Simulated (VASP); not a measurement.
Here is a VASP 6.6.1 calculation.

Contents of INCAR:

```
SYSTEM = TaTeSe
ALGO = Normal
DIPOL = 0.5 0.5 0.500
EDIFF = 1E-6
ENCUT = 520
GGA = PE
IDIPOL = 3
ISIF = 2
ISMEAR = 0
IVDW = 12
LASPH = .TRUE.
LCHARG = .FALSE.
LDIPOL = .TRUE.
LREAL = .FALSE.
LWAVE = .FALSE.
NBANDS = 18
NELM = 60
PREC = Accurate
SIGMA = 0.1
```

The input KPOINTS:

```
k-points
0
G
  6 6 1
  0 0 0
```

File POSCAR:

```
TaTeSe
1.0
    4.0520112000      0.0000000000      0.0000000000
   -2.0260056000      3.5091446356      0.0000000000
    0.0000000000      0.0000000000     32.0000000000
Ta Se Te
1 1 1
Direct
    0.0000000000      0.0000000000      0.5000000000
    0.3333333333      0.6666666667      0.5536993456
    0.6666666667      0.3333333333      0.4463006544
```

Potentials or basis: VASP PAW PBE potentials, release 64 (Ta_pv, Se, Te).

Command:

```sh
$ cat potpaw_PBE.64/Ta_pv/POTCAR potpaw_PBE.64/Se/POTCAR potpaw_PBE.64/Te/POTCAR > POTCAR
$ mpirun -np 1 vasp_std > vasp.out
```

(1) Predict the band gap on the k mesh.

(2) What does it give for the dispersion energy per atom?

(3) Estimate the largest force.

## Answers

(1) none (metal or under the smearing width).

(2) -0.261 eV.

(3) 2.338 eV/Å.

The PBE+D3(BJ) single point behind this (3 atoms in its input) took 3.1 min of wall time on one MPI rank of Intel Xeon Platinum 8488C (Sapphire Rapids). The host was shared with other jobs, which can slow a run.
